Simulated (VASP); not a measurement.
# VZnIn (VZnIn in the AlB2 type) (P-6m2) in VASP: a series of runs

VZnIn (VZnIn in the AlB2 type) is run at these levels: PBE; tasks: single point, relaxation of cell and atoms.

All numbers are computed with VASP 6.6.1; they aren't measurements. Logs are shortened: lines on timing, memory, paths and dates and some standing lists are left out, and cuts for length are marked.

### Step 1. The cell of the first run

Symmetry: P-6m2, No. 187, hexagonal system. The conventional cell has a = 4.506 Å, b = 4.506 Å, c = 2.882 Å, α = 90.00°, β = 90.00°, γ = 120.00°. Within 3.8 Å of V (site symmetry -6m2) lie 2 V at 2.88 Å and 6 In at 2.97 Å and 6 Zn at 2.97 Å. Within 3.4 Å of In (site symmetry -6m2) lie 3 Zn at 2.60 Å and 2 In at 2.88 Å and 6 V at 2.97 Å. Within 3.4 Å of Zn (site symmetry -6m2) lie 3 In at 2.60 Å and 2 Zn at 2.88 Å and 6 V at 2.97 Å.

### Step 2. Single point, PBE

INCAR reads:

```
SYSTEM = VZnIn
PREC = Accurate
ENCUT = 520
EDIFF = 1E-6
ISMEAR = 0
SIGMA = 0.1
LREAL = .FALSE.
LASPH = .TRUE.
NELM = 60
ALGO = Fast
ISIF = 2
LWAVE = .FALSE.
LCHARG = .TRUE.
GGA = PE
LELF = .TRUE.
LVHAR = .TRUE.
NBANDS = 26
```

KPOINTS reads:

```
regular mesh
0
G
  9 9 10
  0 0 0
```

POSCAR reads:

```
VZnIn
1.0
    4.5060617250      0.0000000000      0.0000000000
   -2.2530308625      3.9023639249      0.0000000000
    0.0000000000      0.0000000000      2.8818744198
V In Zn
1 1 1
Direct
    0.0000000000      0.0000000000      0.0000000000
    0.3333333333      0.6666666667      0.5000000000
    0.6666666667      0.3333333333      0.5000000000
```

Potentials or basis: VASP PAW PBE potentials, release 64 (V_sv, In_d, Zn).

Started as:

```
> cat potpaw_PBE.64/V_sv/POTCAR potpaw_PBE.64/In_d/POTCAR potpaw_PBE.64/Zn/POTCAR > POTCAR
> mpirun -np 1 vasp_std > vasp.out
```

OUTCAR:

```text
SYSTEM = VZnIn
   PREC = Accurate
   ENCUT = 520
   EDIFF = 1E-6
   ISMEAR = 0
   LREAL = .FALSE.
   LASPH = .TRUE.
   NELM = 60
   ISIF = 2
   GGA = PE

 ion  position               nearest neighbor table
   1  0.000  0.000  0.000-   2 2.97   3 2.97   2 2.97   3 2.97   3 2.97   3 2.97   2 2.97   2 2.97
                             3 2.97   3 2.97   2 2.97   2 2.97
   2  0.333  0.667  0.500-   3 2.60   3 2.60   3 2.60   1 2.97   1 2.97   1 2.97   1 2.97   1 2.97
                             1 2.97
   3  0.667  0.333  0.500-   2 2.60   2 2.60   2 2.60   1 2.97   1 2.97   1 2.97   1 2.97   1 2.97
                             1 2.97

  LATTYP: Found a hexagonal cell.
 ALAT       =     4.5060617250
 C/A-ratio  =     0.6395550251

  Lattice vectors:

 A1 = (   4.5060617250,   0.0000000000,   0.0000000000)
 A2 = (  -2.2530308625,   3.9023639249,   0.0000000000)
 A3 = (   0.0000000000,   0.0000000000,   2.8818744198)

Analysis of symmetry for initial positions (statically):
=====================================================================
 Subroutine PRICEL returns:
 Original cell was already a primitive cell.

 Routine SETGRP: Setting up the symmetry group for a
 hexagonal supercell.

 Subroutine GETGRP returns: Found 12 space group operations
 (whereof 12 operations were pure point group operations)
 out of a pool of 24 trial point group operations.

The static configuration has the point symmetry D_3h.

Analysis of symmetry for dynamics (positions and initial velocities):
=====================================================================
 Subroutine PRICEL returns:
 Original cell was already a primitive cell.

 Routine SETGRP: Setting up the symmetry group for a
 hexagonal supercell.

 Subroutine GETGRP returns: Found 12 space group operations
 (whereof 12 operations were pure point group operations)
 out of a pool of 24 trial point group operations.

The dynamic configuration has the point symmetry D_3h.

 Subroutine INISYM returns: Found 12 space group operations
 (whereof 12 operations are pure point group operations),
 and found     1 'primitive' translations

----------------------------------------------------------------------------------------

                                     Primitive cell

  volume of cell :      50.6757

  direct lattice vectors                    reciprocal lattice vectors
     4.506061725  0.000000000  0.000000000     0.221923280  0.128127466  0.000000000
    -2.253030863  3.902363925  0.000000000     0.000000000  0.256254931  0.000000000
     0.000000000  0.000000000  2.881874420     0.000000000  0.000000000  0.346996383

  length of vectors
     4.506061725  4.506061725  2.881874420     0.256254931  0.256254931  0.346996383

  position of ions in fractional coordinates (direct lattice)
     0.000000000  0.000000000  0.000000000
     0.333333333  0.666666667  0.500000000
     0.666666667  0.333333333  0.500000000

  ion indices of the primitive-cell ions
   primitive index   ion index
                 1           1
                 2           2
                 3           3

----------------------------------------------------------------------------------------

 KPOINTS: regular mesh

Automatic generation of k-mesh.
 Grid dimensions read from file:
 generate k-points for:    9    9   10

 Generating k-lattice:

  Cartesian coordinates                     Fractional coordinates (reciprocal lattice)
     0.024658142  0.014236385  0.000000000     0.111111111  0.000000000  0.000000000
     0.000000000  0.028472770  0.000000000     0.000000000  0.111111111  0.000000000
     0.000000000  0.000000000  0.034699638     0.000000000  0.000000000  0.100000000

  Length of vectors
     0.028472770  0.028472770  0.034699638

  Shift w.r.t. Gamma in fractional coordinates (k-lattice)
     0.000000000  0.000000000  0.000000000

 Subroutine IBZKPT returns following result:
 ===========================================

 Found     72 irreducible k-points:

 Following reciprocal coordinates:
            Coordinates               Weight
  0.000000  0.000000  0.000000      1.000000
  0.111111  0.000000  0.000000      6.000000
  0.222222  0.000000  0.000000      6.000000
  0.333333  0.000000  0.000000      6.000000
  0.444444  0.000000  0.000000      6.000000
  0.111111  0.111111  0.000000      6.000000
[... 16 lines left out ...]
  0.333333  0.222222  0.100000     24.000000
  0.333333  0.333333  0.100000      4.000000
 [... further k-points ...]
   k-points           NKPTS =     72   k-points in BZ     NKDIM =     72   number of bands    NBANDS=     26
   number of dos      NEDOS =    301   number of ions     NIONS =      3
   total plane-waves  NPLWV =  31104
   dimension x,y,z NGX =    36 NGY =   36 NGZ =   24
   dimension x,y,z NGXF=    72 NGYF=   72 NGZF=   48
   ions per type =               1   1   1
   NGX,Y,Z   is equivalent  to a cutoff of  13.28, 13.28, 13.84 a.u.
   NGXF,Y,Z  is equivalent  to a cutoff of  26.56, 26.56, 27.69 a.u.
 SYSTEM =  VZnIn
   PREC   = accura    normal or accurate (medium, high low for compatibility)
   ISTART =      0    job   : 0-new  1-cont  2-samecut
   ICHARG =      2    charge: 1-file 2-atom 10-const
   ISPIN  =      1    spin polarized calculation?
   LNONCOLLINEAR =      F non collinear calculations
   LSORBIT =      F    spin-orbit coupling
   LASPH  =      T    aspherical Exc in radial PAW
   ENCUT  =  520.0 eV  38.22 Ry    6.18 a.u.   8.38  8.38  5.36*2*pi/ulx,y,z
   NELM   =     60;   NELMIN=  2; NELMDL= -5     # of ELM steps
   EDIFF  = 0.1E-05   stopping-criterion for ELM
   LREAL  =      F    real-space projection
   EDIFFG = 0.1E-04   stopping-criterion for IOM
   NSW    =      0    number of steps for IOM
   IBRION =     -1    ionic relax: 0-MD 1-quasi-New 2-CG
   NFREE  =      0    steps in history (QN), initial steepest desc. (CG)
   ISIF   =      2    stress and relaxation
   ISYM   =      2    0-nonsym 1-usesym 2-fastsym
   POTIM  = 0.5000    time-step for ionic-motion
   TEBEG  =    0.0;   TEEND  =   0.0 temperature during run
   PSTRESS=    0.0 pullay stress
   NELECT =      38.0000    total number of electrons
   NUPDOWN=      -1.0000    fix difference up-down
   EMIN   =  10.00;   EMAX   =-10.00  energy-range for DOS
   EFERMI =   0.00;   METHOD = LEGACY
   ISMEAR =     0;   SIGMA  =   0.10  broadening in eV -4-tet -1-fermi 0-gaus
   EFERMI_NEDOS =   21; number of points for ismear=-14 and -15
   IALGO  =     68    algorithm
   IMIX   =      4    mixing-type and parameters
     AMIX     =   0.40;   BMIX     =  1.00
     AMIX_MAG =   1.60;   BMIX_MAG =  1.00
  volume/ion in A,a.u.               =      16.89       113.99
  Fermi-wavevector in a.u.,A,eV,Ry     =   1.487314  2.810616 30.097494  2.212103
  Thomas-Fermi vector in A             =   2.600490
   LORBIT       =      0    0 simple, 1 ext, 2 COOP (PROOUT), +10 PAW based schemes
   GGA     = PE    functional components
   LHFCALC =     F    Hartree Fock is set to
   AEXX    =    0.0000 exact exchange contribution
   IVDW    =     0    specifies the selected vdW correction
   LEPSILON=     F    determine dielectric tensor
   LRPA    =     F    only Hartree local field effects (RPA)
 non-spin polarized calculation
 RMM-DIIS sequential band-by-band and
 Gauss-broadening in eV      SIGMA  =   0.10
  energy-cutoff  :      520.00
  volume of cell :       50.68
 maximum number of plane-waves:      1384
 NGX is ok and might be reduce to    36
   NGX = 17   NGY = 17   NGZ = 11

 number of electron      37.9999981 magnetization

 Free energy of the ion-electron system (eV)
  ---------------------------------------------------
  ext. energy  EPLUGINS =         0.00000000
  ---------------------------------------------------
  free energy    TOTEN  =       -11.78632160 eV

  energy without entropy =      -11.75954926  energy(sigma->0) =      -11.77293543

 E-fermi :   7.7454     XC(G=0): -11.7557

 val. band max:        7.7400194199   @ k =   0.4444   0.0000   0.1000
 cond. band min:       7.7510199603   @ k =   0.3333   0.2222   0.1000
 fundamental gap:      0.0110005404
 Fermi energy:         7.7453781445

 k-point     1 :       0.0000    0.0000    0.0000
  band No.  band energies     occupation
      1     -56.5410      2.00000
      2     -30.4459      2.00000
      3     -30.4459      2.00000
      4     -30.1599      2.00000
      5      -7.3677      2.00000
      6      -6.8549      2.00000
[... 18 lines left out ...]
     25      11.2895      0.00000
     26      13.6015      0.00000

 k-point     2 :       0.1111    0.0000    0.0000
  band No.  band energies     occupation
      1     -56.5410      2.00000
      2     -30.4462      2.00000
      3     -30.4459      2.00000
      4     -30.1599      2.00000
      5      -7.3657      2.00000
      6      -6.8594      2.00000
[... 18 lines left out ...]
     25      12.0517      0.00000
     26      14.2752      0.00000

 k-point     3 :       0.2222    0.0000    0.0000
  band No.  band energies     occupation
      1     -56.5410      2.00000
      2     -30.4469      2.00000
      3     -30.4461      2.00000
      4     -30.1599      2.00000
      5      -7.3607      2.00000
      6      -6.8713      2.00000
[... 18 lines left out ...]
     25      13.4136      0.00000
     26      16.1407      0.00000

 k-point     4 :       0.3333    0.0000    0.0000
  band No.  band energies     occupation
      1     -56.5410      2.00000
      2     -30.4477      2.00000
      3     -30.4462      2.00000
      4     -30.1599      2.00000
      5      -7.3551      2.00000
      6      -6.8856      2.00000
[... 18 lines left out ...]
     25      14.9973      0.00000
     26      17.2987      0.00000
[... 496 lines left out ...]
      1     -56.5387      2.00000
      2     -30.4453      2.00000
      3     -30.4443      2.00000
      4     -30.1818      2.00000
      5      -7.2683      2.00000
      6      -6.8736      2.00000
[... 18 lines left out ...]
     25      15.7289      0.00000
     26      17.0560      0.00000

 k-point    23 :       0.3333    0.2222    0.1000
  band No.  band energies     occupation
      1     -56.5387      2.00000
      2     -30.4455      2.00000
      3     -30.4446      2.00000
      4     -30.1818      2.00000
      5      -7.2652      2.00000
      6      -6.8736      2.00000
[... 18 lines left out ...]
     25      16.0691      0.00000
     26      16.6105      0.00000

 k-point    24 :       0.3333    0.3333    0.1000
  band No.  band energies     occupation
      1     -56.5387      2.00000
      2     -30.4452      2.00000
      3     -30.4450      2.00000
      4     -30.1818      2.00000
      5      -7.2640      2.00000
      6      -6.8610      2.00000
[... 18 lines left out ...]
     25      14.3600      0.00000
     26      17.0735      0.00000

 [... further k-points ...]
[... 5 lines left out ...]
  --------------------------------------------------------------------------------------
  -------------------------------------------------------------------------------------
  Total        0.0468616      0.0468616      0.0215507      0.0000000     -0.0000000      0.0000000
  in kB        1.4815893      1.4815893      0.6813524      0.0000000     -0.0000000      0.0000000
  external PRESSURE =       1.2148437 kB  Pullay stress =       0.0000000 kB

 VOLUME and BASIS-vectors are now :
 -----------------------------------------------------------------------------
  energy-cutoff  :      520.00
  volume of cell :       50.68
      direct lattice vectors                 reciprocal lattice vectors
     4.506061725  0.000000000  0.000000000     0.221923280  0.128127466  0.000000000
    -2.253030863  3.902363925  0.000000000     0.000000000  0.256254931  0.000000000
     0.000000000  0.000000000  2.881874420     0.000000000  0.000000000  0.346996383

 POSITION                                       TOTAL-FORCE (eV/Angst)
 -----------------------------------------------------------------------------------
      0.00000      0.00000      0.00000         0.000000      0.000000      0.000000
     -0.00000      2.60158      1.44094         0.000000      0.000000      0.000000
      2.25303      1.30079      1.44094        -0.000000      0.000000      0.000000
 -----------------------------------------------------------------------------------
    total drift:                               -0.000002      0.000001     -0.000000

  FREE ENERGIE OF THE ION-ELECTRON SYSTEM (eV)
  ---------------------------------------------------
  free  energy   TOTEN  =       -11.7863216040 eV

  energy  without entropy=      -11.7595492585  energy(sigma->0) =      -11.77293543
```

Wall time 97 s (1 thread of Intel Xeon Platinum 8259CL at 2.50GHz (Skylake/Cascade Lake), shared host); peak memory 0.24 GiB.

Results:

| Property | Result |
| --- | --- |
| Free energy | -11.7863 eV |
| Pressure | 0.1 GPa |
| Band gap on the k mesh | zero (band 19 reaches 8.76 eV, above the bottom of band 20 at 7.35 eV) |

Caveat: spin-orbit coupling is left out, which moves the levels of the heavy elements.

### Step 3. Single point, PBE

INCAR reads:

```
PREC = Accurate ; ENCUT = 520
EDIFF = 1E-6 ; ISMEAR = 1
SIGMA = 0.2 ; LREAL = False
LASPH = True ; NELM = 60
ALGO = Normal ; ISIF = 2
LWAVE = False ; LCHARG = False
GGA = PE ; NBANDS = 26
```

KPOINTS reads:

```
Automatic mesh
0
Gamma
  9 9 10
```

POSCAR reads:

```
VZnIn
1.0
    4.5059185866      0.0000000000      0.0000000000
   -2.2529592933      3.9022399634      0.0000000000
    0.0000000000      0.0000000000      2.8816792518
V In Zn
1 1 1
Direct
    0.0000000000      0.0000000000      0.0000000000
    0.3333333333      0.6666666667      0.5000000000
    0.6666666667      0.3333333333      0.5000000000
```

Potentials or basis: VASP PAW PBE potentials, release 64 (V_sv, In_d, Zn).

Started as:

```
> cat potpaw_PBE.64/V_sv/POTCAR potpaw_PBE.64/In_d/POTCAR potpaw_PBE.64/Zn/POTCAR > POTCAR
> mpirun -np 1 vasp_std > vasp.out
```

OUTCAR:

```text
PREC = Accurate
   ENCUT = 520
   EDIFF = 1E-6
   ISMEAR = 1
   LREAL = False
   LASPH = True
   NELM = 60
   ISIF = 2
   GGA = PE

 ion  position               nearest neighbor table
   1  0.000  0.000  0.000-   2 2.97   3 2.97   2 2.97   3 2.97   3 2.97   3 2.97   2 2.97   2 2.97
                             3 2.97   3 2.97   2 2.97   2 2.97
   2  0.333  0.667  0.500-   3 2.60   3 2.60   3 2.60   1 2.97   1 2.97   1 2.97   1 2.97   1 2.97
                             1 2.97
   3  0.667  0.333  0.500-   2 2.60   2 2.60   2 2.60   1 2.97   1 2.97   1 2.97   1 2.97   1 2.97
                             1 2.97

  LATTYP: Found a hexagonal cell.
 ALAT       =     4.5059185866
 C/A-ratio  =     0.6395320280

  Lattice vectors:

 A1 = (   4.5059185866,   0.0000000000,   0.0000000000)
 A2 = (  -2.2529592933,   3.9022399634,   0.0000000000)
 A3 = (   0.0000000000,   0.0000000000,   2.8816792518)

Analysis of symmetry for initial positions (statically):
=====================================================================
 Subroutine PRICEL returns:
 Original cell was already a primitive cell.

 Routine SETGRP: Setting up the symmetry group for a
 hexagonal supercell.
[... 164 lines left out ...]
  ext. energy  EPLUGINS =         0.00000000
  ---------------------------------------------------
  free energy    TOTEN  =       -11.77812206 eV

  energy without entropy =      -11.76155715  energy(sigma->0) =      -11.77260042

 E-fermi :   7.7453     XC(G=0): -11.7564

 val. band max:        7.7404172188   @ k =   0.4444  -0.0000   0.1000
 cond. band min:       7.7516841960   @ k =   0.3333   0.2222   0.1000
 fundamental gap:      0.0112669772
 Fermi energy:         7.7453043823

 k-point     1 :       0.0000    0.0000    0.0000
  band No.  band energies     occupation
      1     -56.5399      2.00000
      2     -30.4455      2.00000
      3     -30.4455      2.00000
      4     -30.1571      2.00000
      5      -7.3689      2.00000
      6      -6.8563      2.00000
[... 685 lines left out ...]
     25      14.3621      0.00000
     26      17.0489      0.00000

 [... further k-points ...]
[... 5 lines left out ...]
  --------------------------------------------------------------------------------------
  -------------------------------------------------------------------------------------
  Total        0.0679038      0.0679038      0.0522742     -0.0000000     -0.0000000      0.0000000
  in kB        2.1471474      2.1471474      1.6529312     -0.0000000     -0.0000000      0.0000000
  external PRESSURE =       1.9824087 kB  Pullay stress =       0.0000000 kB

 VOLUME and BASIS-vectors are now :
 -----------------------------------------------------------------------------
  energy-cutoff  :      520.00
  volume of cell :       50.67
      direct lattice vectors                 reciprocal lattice vectors
     4.505918587  0.000000000  0.000000000     0.221930330  0.128131536  0.000000000
    -2.252959293  3.902239963  0.000000000     0.000000000  0.256263072  0.000000000
     0.000000000  0.000000000  2.881679252     0.000000000  0.000000000  0.347019884

 POSITION                                       TOTAL-FORCE (eV/Angst)
 -----------------------------------------------------------------------------------
      0.00000      0.00000      0.00000        -0.000000     -0.000000      0.000000
     -0.00000      2.60149      1.44084        -0.000000      0.000000      0.000000
      2.25296      1.30075      1.44084         0.000000     -0.000000      0.000000
 -----------------------------------------------------------------------------------
    total drift:                               -0.000002      0.000001     -0.000000

  FREE ENERGIE OF THE ION-ELECTRON SYSTEM (eV)
  ---------------------------------------------------
  free  energy   TOTEN  =       -11.7781220632 eV

  energy  without entropy=      -11.7615571479  energy(sigma->0) =      -11.77260042
```

OSZICAR:

```text
N       E                     dE             d eps       ncg     rms          rms(c)
DAV:   1     0.337974515860E+03    0.33797E+03   -0.18941E+04  3768   0.209E+03
DAV:   2     0.733165361498E+01   -0.33064E+03   -0.32495E+03  3770   0.471E+02
DAV:   3    -0.130973354436E+02   -0.20429E+02   -0.20161E+02  4130   0.135E+02
DAV:   4    -0.135727436686E+02   -0.47541E+00   -0.47398E+00  4340   0.210E+01
DAV:   5    -0.135892613462E+02   -0.16518E-01   -0.16516E-01  5110   0.393E+00    0.142E+01
DAV:   6    -0.133792038452E+02    0.21006E+00   -0.32657E+01  3954   0.325E+01    0.105E+01
DAV:   7    -0.118911627658E+02    0.14880E+01   -0.15673E+01  3954   0.233E+01    0.449E+00
DAV:   8    -0.117862918324E+02    0.10487E+00   -0.67767E-01  3926   0.771E+00    0.927E-01
DAV:   9    -0.117792156543E+02    0.70762E-02   -0.33533E-02  4238   0.192E+00    0.535E-01
DAV:  10    -0.117782362641E+02    0.97939E-03   -0.82897E-03  4144   0.747E-01    0.245E-01
DAV:  11    -0.117781279240E+02    0.10834E-03   -0.89826E-04  4448   0.220E-01    0.826E-02
DAV:  12    -0.117781240942E+02    0.38299E-05   -0.10341E-04  4966   0.901E-02    0.163E-02
DAV:  13    -0.117781229080E+02    0.11861E-05   -0.71986E-06  3734   0.268E-02    0.393E-03
DAV:  14    -0.117781220632E+02    0.84480E-06   -0.57170E-07  2166   0.618E-03
   1 F= -.11778122E+02 E0= -.11772600E+02  d E =-.165649E-01
```

stdout:

```text
POSCAR found type information on POSCAR V InZn
 POSCAR found :  3 types and       3 ions
 scaLAPACK will be used
 LDA part: xc-table for (Slater+PW92), standard interpolation
 POSCAR, INCAR and KPOINTS ok, starting setup
 FFT: planning ... GRIDC
 FFT: planning ... GRID_SOFT
 FFT: planning ... GRID
 WAVECAR not read
 entering main loop
```

Wall time 79 s (1 thread of Intel Xeon Platinum 8259CL at 2.50GHz (Skylake/Cascade Lake), shared host); peak memory 0.25 GiB.

Results:

```yaml
Free_energy: -11.7781 eV
Pressure: 0.2 GPa
Band_gap_on_the_k_mesh: zero (band 19 reaches 8.77 eV, above the bottom of band 20 at 7.35 eV)
```

Caveat: spin-orbit coupling is left out, which moves the levels of the heavy elements.

(Continued in part 2 of 2.)
